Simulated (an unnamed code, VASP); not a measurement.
RbZrO2: VASP beside the unnamed code

```
Rb Zr O
1.0
     3.24826    0.00000    0.00000
    -1.62413    2.81307    0.00000
     0.00000    0.00000    5.43140
Rb Zr O
1 1 2
Direct
  0.00000 0.00000 0.50000
  0.00000 0.00000 0.00000
  0.33333 0.66667 0.19009
  0.66667 0.33333 0.80991
```

Alike in both runs: task single point; functional PBE; k mesh 6 × 6 × 4; occupations gaussian, width 0.1 eV; no spin polarisation.

```csv
,VASP,unnamed code
version,VASP 6.6.1,unnamed code
potentials or method,"VASP PAW PBE potentials, release 64 (Rb_sv, Zr_sv, O)","scalar-relativistic, plane waves, PAW"
plane-wave cutoff (eV),520,420
valence electrons in the cell,33,33
```

VASP gave:

```
gap on the k mesh at the Fermi level (eV) : none
rms of the force components (eV/Å)        : 0.126
```

Q: Which values does the unnamed code return?

A: gap on the k mesh at the Fermi level (eV): none; rms of the force components (eV/Å): 0.115.

Atom by atom the forces differ by 0.011 eV/Å (rms over components). A gap of «none» marks a metal or a gap that the smearing closes.

Caveats: the k mesh is coarse (spacing up to 0.37 Å⁻¹), so the values aren't converged; an odd number of electrons without spin polarisation forces a metal; a magnetic or distorted state may lie lower.

How long it took:

- unnamed code: 1.7 s of wall time on 1 thread of an Arm Neoverse V2, started by `dft run input.yaml --threads 1 --pin off --max-ram 2048MiB --backend cpu --events-out ev --progress --plain --runs-dir out`.

Each run was timed once on a shared host, so it is rough. A time includes anything else that the run computed. The unnamed code was a development build.
